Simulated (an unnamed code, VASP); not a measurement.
**Cross-check of Ta16N (N/Ta(110)) between VASP and the unnamed code**

Wanted: the spread between two codes on one cell, functional and k mesh. Of the first pair: The structure shown is the start of the unnamed-code relaxation below; VASP solves that cell, so the two are compared at the walk's first step.

Method: plane waves, with VASP 6.6.1 beside it; PBE, in the unnamed code.

### 1. Starting point

The cell holds 17 atoms: 16 Ta and 1 N. Cell: a = 5.733 Å, b = 5.733 Å, c = 26.838 Å, α = 90.0°, β = 90.0°, γ = 70.5°. Vacuum lies along c.

### 2. The unnamed code: relaxation, PBE

The unnamed code runs on its PAW soft_1 files.

The two programs are compared at the cell with which this relaxation starts, whose forces are those of its first step.

input.yaml

```yaml
crystal:
  lattice:
    - [4.6810468914, -3.31, 0.0]
    - [4.6810468914, 3.31, 0.0]
    - [0.0, 0.0, 26.837982771]
  atoms:
    - { symbol: Ta, position: [0.0, 0.0, 0.335345621] }
    - { symbol: Ta, position: [0.25, 0.25, 0.4225549865] }
    - { symbol: Ta, position: [0.0, 0.0, 0.5098653749] }
    - { symbol: Ta, position: [0.25, 0.25, 0.5936754518] }
    - { symbol: Ta, position: [0.0, 0.5, 0.335345621] }
    - { symbol: Ta, position: [0.25, 0.75, 0.4225549865] }
    - { symbol: Ta, position: [0.0, 0.5, 0.5098653749] }
    - { symbol: Ta, position: [0.25, 0.75, 0.5936754518] }
    - { symbol: Ta, position: [0.5, 0.0, 0.335345621] }
    - { symbol: Ta, position: [0.75, 0.25, 0.4225549865] }
    - { symbol: Ta, position: [0.5, 0.0, 0.5098653749] }
    - { symbol: Ta, position: [0.75, 0.25, 0.5936754518] }
    - { symbol: Ta, position: [0.5, 0.5, 0.335345621] }
    - { symbol: Ta, position: [0.75, 0.75, 0.4225549865] }
    - { symbol: Ta, position: [0.5, 0.5, 0.5098653749] }
    - { symbol: Ta, position: [0.75, 0.75, 0.5936754518] }
    - { symbol: "N", position: [0.42, 0.42, 0.664654379] }
kpoints:
  mp_grid: { grid: [6, 6, 1] }
hamiltonian:
  xc: pbe
  pseudopotentials: { kind: paw, paw: { folder: soft_1 } }
scf:
  occupations: { method: fermi_dirac, width: 0.1 }
  convergence: { dr2_threshold: 1.0e-08 }
efield:
  axis: 3
  dipole_correction: true
  ramp_position: 0.97
  ramp_width: 0.06
relax:
  f_tol: 0.02
  max_steps: 60
  constraints: [{ sites: [0, 1, 4, 5, 8, 9, 12, 13] }]
output:
  dos: { projected: true, e_range: [-8, 4] }
  write_potential: true
  write_density: true
  volumetric_format: npy
  elf: true
```

Started as:

```
> dft run input.yaml --threads 4 --pin off --max-ram 16384MiB --backend cpu --events-out ev --progress --plain --runs-dir out
```

Numbers of over 12 decimals in the logs are rounded to 6 here.

The program printed:

```text
Engine: dft, aarch64-unknown-linux-gnu
Pseudopotentials: kind: paw
Pseudopotential: Ta, paw, valence charge 13, recommended cutoff 420 eV (normal), soft_1/Ta.paw
Pseudopotential: N, paw, valence charge 5, recommended cutoff 420 eV (normal), soft_1/N.paw
Functional definition: PBE
  parameter kappa = 0.804
  parameter beta = 0.066725
  exchange = pbe_x(kappa = kappa, mu = beta*pi^2/3)
  correlation = pbe_c(beta = beta)
Crystal: 17 atoms, lattice volume = 831.670 Å³
Basis set: ecut = 420 eV, 16265 PW (Γ), exchange–correlation on 80×80×360 points (8 copies of the dense FFT grid, shifted against one another)
Bands: 128, of which v1, the nominal top of the filled ones, is band 107 counted from 1 (106 counted from 0)
Symmetry: 2 space group operations
Space group: Cm (ITA 8), of the structure as read, at distance tolerance 9.4e-5 Å
k-points: 13 of 36 (time reversal used)
Non-local potential: Ta, projectors of the file, l = 0: 3, l = 1: 2, l = 2: 2, l = 3: 1
Non-local potential: N, projectors of the file, l = 0: 2, l = 1: 2, l = 2: 1
PAW form: soft (Blöchl's): semilocal exchange-correlation on the pseudo side does not see the compensation charge
PAW one-centre angular grid: Ta, 590 points (default); XC on 64 Gauss nodes
PAW one-centre angular grid: N, 110 points (default); XC on 64 Gauss nodes
Initial density: superposition of atomic densities (neutral atoms: chi_scale 0, normalization atom)
Initial wavefunctions: pseudopotential atomic-orbital guess
Functional: x = pbe(κ = 0.804, μ = 0.219515), c = pbe(β = 0.066725)
SCF iter   1: F=—  HF=-159316.532045 eV  |F-HF|=—  |Δ(HF+E_count)|=         —  Δρ=4.52e-2  dr2=1.64e2  ethr=3.10e-3  p=-0.000 e·Å  D=-1.80e-8 V/Å  ΔV_dip=0.00 eV  dr2_dipole=1.80e1  V_vac-E_F(+/−)=7.50/7.50 eV  ⟨swp⟩=9.2  Hψ=8245  notcnv=0
efield: sawtooth ramp at fractional position 0.9700 (set: `efield.ramp_position`, or a place that a band, a saddle search or an elastic batch's reference lends), width 0.0600; the density the first Hamiltonian is built on has a dipole p = -0.000 e·Å; the dipole correction subtracts the counter field D = -1.80e-8 V/Å, which shifts the + side's vacuum level by +0.00 eV against the − side's; the planar-averaged density in the ramp window peaks in size at 1.2e-6 e/Å³
preconditioner: auto → LDOS  [metal: Δε(μ)=0.012 eV  Ē_g=4.416 eV  σ=0.100 eV  W_gap=0.03  n_scr=126 (ndim 8)  ℏωp=11.9 eV  f_vac=0.563  D(μ)=13.33/eV (n_scr^D=76)  β→1.0]
SCF iter   2: F=—  HF=-159312.658293 eV  |F-HF|=—  |Δ(HF+E_count)|=    3.87e0  Δρ=5.48e-2  dr2=1.45e2  ethr=3.10e-3  p=-0.495 e·Å  D=-1.08e-1 V/Å  ΔV_dip=2.89 eV  dr2_dipole=3.72e1  V_vac-E_F(+/−)=5.93/3.04 eV  ⟨swp⟩=8.9  Hψ=5315  notcnv=0  defer=9
SCF iter   3: F=—  HF=-159305.537696 eV  |F-HF|=—  |Δ(HF+E_count)|=    7.12e0  Δρ=6.99e-3  dr2=2.24e0  ethr=3.10e-3  p=-0.195 e·Å  D=-4.25e-2 V/Å  ΔV_dip=1.14 eV  dr2_dipole=3.83e-3  V_vac-E_F(+/−)=6.39/5.25 eV  ⟨swp⟩=5.7  Hψ=4556  notcnv=0  defer=1
SCF iter   4: F=—  HF=-159305.490678 eV  |F-HF|=—  |Δ(HF+E_count)|=   4.70e-2  Δρ=2.08e-3  dr2=1.57e-1  ethr=1.05e-3  p=-0.222 e·Å  D=-4.84e-2 V/Å  ΔV_dip=1.30 eV  dr2_dipole=5.22e-2  V_vac-E_F(+/−)=6.15/4.85 eV  ⟨swp⟩=3.5  Hψ=2484  notcnv=0  defer=6
SCF iter   5: F=—  HF=-159305.494805 eV  |F-HF|=—  |Δ(HF+E_count)|=   4.13e-3  Δρ=8.36e-4  dr2=3.27e-2  ethr=7.35e-5  p=-0.226 e·Å  D=-4.92e-2 V/Å  ΔV_dip=1.32 eV  dr2_dipole=7.37e-3  V_vac-E_F(+/−)=6.13/4.81 eV  ⟨swp⟩=2.4  Hψ=2381  notcnv=0  defer=5
SCF iter   6: F=—  HF=-159305.495063 eV  |F-HF|=—  |Δ(HF+E_count)|=   2.58e-4  Δρ=2.65e-4  dr2=1.69e-3  ethr=1.53e-5  p=-0.223 e·Å  D=-4.84e-2 V/Å  ΔV_dip=1.30 eV  dr2_dipole=1.07e-4  V_vac-E_F(+/−)=6.11/4.81 eV  ⟨swp⟩=2.3  Hψ=2526  notcnv=0  defer=5
SCF iter   7: F=—  HF=-159305.495179 eV  |F-HF|=—  |Δ(HF+E_count)|=   1.16e-4  Δρ=8.81e-5  dr2=1.01e-4  ethr=7.96e-7  p=-0.223 e·Å  D=-4.84e-2 V/Å  ΔV_dip=1.30 eV  dr2_dipole=7.62e-9  V_vac-E_F(+/−)=6.10/4.80 eV  ⟨swp⟩=2.9  Hψ=3038  notcnv=0  defer=5
SCF iter   8: F=—  HF=-159305.495245 eV  |F-HF|=—  |Δ(HF+E_count)|=   6.57e-5  Δρ=3.02e-5  dr2=2.36e-5  ethr=4.72e-8  p=-0.223 e·Å  D=-4.85e-2 V/Å  ΔV_dip=1.30 eV  dr2_dipole=8.79e-7  V_vac-E_F(+/−)=6.09/4.79 eV  ⟨swp⟩=2.5  Hψ=2707  notcnv=0  defer=5
SCF iter   9: F=—  HF=-159305.495341 eV  |F-HF|=—  |Δ(HF+E_count)|=   9.65e-5  Δρ=9.65e-6  dr2=1.33e-6  ethr=1.11e-8  p=-0.223 e·Å  D=-4.85e-2 V/Å  ΔV_dip=1.30 eV  dr2_dipole=1.92e-7  V_vac-E_F(+/−)=6.09/4.79 eV  ⟨swp⟩=2.4  Hψ=2593  notcnv=0  defer=4
SCF iter  10: F=—  HF=-159305.494852 eV  |F-HF|=—  |Δ(HF+E_count)|=   4.90e-4  Δρ=2.46e-6  dr2=7.80e-8  ethr=6.26e-10  p=-0.223 e·Å  D=-4.85e-2 V/Å  ΔV_dip=1.30 eV  dr2_dipole=1.46e-9  V_vac-E_F(+/−)=6.09/4.79 eV  ⟨swp⟩=2.6  Hψ=3048  notcnv=0  defer=4
[...]
SCF converged after 7 iterations
Free energy (F): -159309.171442 eV
Harris-Foulkes:  -159309.171442 eV  (|F-HF|=1.01e-8)
Internal energy: -159308.481551 eV  (E = F + TS)
E sigma→0 (E₀):  -159308.826496 eV
Entropy (-TS):   -0.689891 eV (-40.582 meV/atom)
Fermi energy:    3.584312 eV
Dipole field:    D = 0.001304 V/Å  (p = 0.005992 e·Å, saw-weighted, corrected)
Work function:   Φ+ = 4.7433 eV   Φ− = 4.7783 eV
Levels:          The Fermi level and band energies are counted from a zero that moves with the ramp; work functions are not
--- Per-component energies (eV) ---
  E_band       = -4845.674697
  E_kinetic    = 6401.696487
  E_local      = -260387.636565  (includes V_loc(G=0)·N_el)
  E_nonlocal   = -140.116059
  E_hartree    = 127371.053684
  E_xc         = -5185.493582
  E_vxc        = -3794.688628  (∫ρ·V_xc dr)
  E_paw        = -133000.736814  (= ΣΔE_a)
  E_vpaw       = -1667.261672  (= ΣTr[D̂ρ^β])
  E_aug_tail   = 0.002362  (compensation charges beyond the density's cutoff)
  E_efield     = 0.000004  (sawtooth field / dipole correction)
  E_vefield    = 0.223859  (∫n·V_field dr)
  E_ewald      = 105632.748932
  E_smearing   = -0.689891  (= −TS)
  E_closure    = -0.000000  (closes the sum)
  Σ components = -159309.171442   (vs F -159309.171442, Δ=0.00e0)
--- Forces (eV/Å), atoms counted from 1 ---
  atom   1  Ta     0.04565355    -0.00000000     0.38999285
  atom   2  Ta    -0.11408326     0.00000000    -0.30823724
  atom   3  Ta     0.00195021     0.00000000     0.00100614
  atom   4  Ta     0.00662386    -0.00000000     0.00274990
  atom   5  Ta     0.00083013     0.05568646     0.40150615
  atom   6  Ta     0.02658639     0.03065167    -0.43995234
  atom   7  Ta    -0.00129411    -0.00737169    -0.00003893
  atom   8  Ta    -0.00237629    -0.00408678     0.01417950
  atom   9  Ta     0.00083013    -0.05568646     0.40150615
  atom  10  Ta     0.02658639    -0.03065167    -0.43995234
  atom  11  Ta    -0.00129411     0.00737169    -0.00003893
  atom  12  Ta    -0.00237629     0.00408678     0.01417950
  atom  13  Ta    -0.03015859    -0.00000000     0.46298702
  atom  14  Ta     0.04811215     0.00000000    -0.46692707
  atom  15  Ta     0.00001477     0.00000000    -0.01329471
  atom  16  Ta    -0.01012143     0.00000000    -0.00691809
  atom  17  N      0.00452313    -0.00000000    -0.01274325
  max |Σ_I F_I| component: 6.63e-6 eV/Å
--- Band table (eV; the first three rows and the last of 13) ---
  k-point 0: bands = [... 103 lower, 3.6858, 3.8440, 3.9825, 4.0650, 4.2084, 4.5623, 4.6841, 4.7945, ... 17 higher]
  k-point 1: bands = [... 103 lower, 3.5350, 3.7037, 3.7680, 3.9084, 4.0779, 4.3073, 4.3425, 4.3892, ... 17 higher]
  k-point 2: bands = [... 103 lower, 3.2702, 3.3642, 3.4340, 3.4986, 3.5429, 3.5605, 3.7386, 3.8022, ... 17 higher]
  k-point 12: bands = [... 103 lower, 3.4420, 3.7140, 3.7298, 3.7488, 3.7881, 3.8899, 3.9177, 4.0067, ... 17 higher]
--- Relaxed structure (8 steps of the walk, 8 accepted, 0 SCFs on fresh bases) ---
  F+E_penalty+E_count = -159309.17144184 eV   max|allowed force component| = 1.418e-2 eV/Å
  atoms:
    - { symbol: Ta, position: [0.0, 0.0, 0.335346] }
    - { symbol: Ta, position: [0.250000, 0.250000, 0.422555] }
    - { symbol: Ta, position: [-0.00250267, -0.00250267, 0.510672] }
    - { symbol: Ta, position: [0.228498, 0.228498, 0.599015] }
    - { symbol: Ta, position: [2.7755575615628914e-17, 0.500000, 0.335346] }
    - { symbol: Ta, position: [0.25, 0.750000, 0.422555] }
    - { symbol: Ta, position: [-0.0012625, 0.495921, 0.510419] }
    - { symbol: Ta, position: [0.249016, 0.728482, 0.597009] }
    - { symbol: Ta, position: [0.500000, 2.7755575615628914e-17, 0.335346] }
    - { symbol: Ta, position: [0.750000, 0.25, 0.422555] }
    - { symbol: Ta, position: [0.495921, -0.0012625, 0.510419] }
    - { symbol: Ta, position: [0.728482, 0.249016, 0.597009] }
    - { symbol: Ta, position: [0.500000, 0.500000, 0.335346] }
    - { symbol: Ta, position: [0.750000, 0.750000, 0.422555] }
    - { symbol: Ta, position: [0.498172, 0.498172, 0.508195] }
    - { symbol: Ta, position: [0.745494, 0.745494, 0.591543] }
    - { symbol: N, position: [0.414967, 0.414967, 0.635068] }
```

The job ended after 6.3 min (4 threads of Arm Neoverse V1, shared host; peak memory 2.9 GiB).

(Part 1 of 3 ends here.)

[Lines on the potential files, build, host, timing and source positions are cut from VASP's logs without a mark.]

[Logs are printed without paths, hosts, clocks, repeated set-up lines and the standing remarks that a program may print on its own settings, such as how far it seeks lower states.]

[Hosts, paths, dates, database ids (printed as entryN), source tags and the programs' standing remarks are cut or masked in the printed files.]

[VASP runs that did not converge can be left out without a line of their own.]
